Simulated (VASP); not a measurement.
The cell holds one YN (rock salt) (100) slab, with vacuum along c, ions free to move until forces fall under 0.03 eV/Å, no reconstruction beyond this cell, dipole correction on. Ionisation potential and electron affinity count from the cell's own band edges, surface states included.

Input:

```yaml
crystal:
  lattice:
    - [3.46832, 0.00000, 0.00000]
    - [0.00000, 3.46832, 0.00000]
    - [0.00000, 0.00000, 24.88656]
  atoms:
    - { symbol: Y, position: [0.00000, 0.50000, 0.35480] }
    - { symbol: Y, position: [0.50000, 0.00000, 0.45060] }
    - { symbol: Y, position: [0.00000, 0.50000, 0.54940] }
    - { symbol: Y, position: [0.50000, 0.00000, 0.64520] }
    - { symbol: N, position: [0.00000, 0.50000, 0.44950] }
    - { symbol: N, position: [0.50000, 0.00000, 0.35647] }
    - { symbol: N, position: [0.00000, 0.50000, 0.64353] }
    - { symbol: N, position: [0.50000, 0.00000, 0.55050] }
```

Method: PBE GGA, VASP's PBE PAW potentials (set 64) (plane waves; VASP 6.6.1). Numerical set-up: 450 eV cut-off, 6×6×1 Γ-centred mesh, Gaussian smearing of 0.050 eV, potentials Y_sv N.

Slab and bulk use different k-meshes, so the surface energy is good to a few per cent at best.

**Question.** Predict its surface energy, ionisation potential, electron affinity, band gap (on the k-mesh).

**Answer.** 
```json
{
  "surface_energy": "0.99 J/m²",
  "ionisation_potential": "3.18 eV",
  "electron_affinity": "2.90 eV",
  "band gap (on the k-mesh)": "0.28 eV"
}
```

The cell is a thin slab with vacuum, built from YN (rock salt): (100) face.
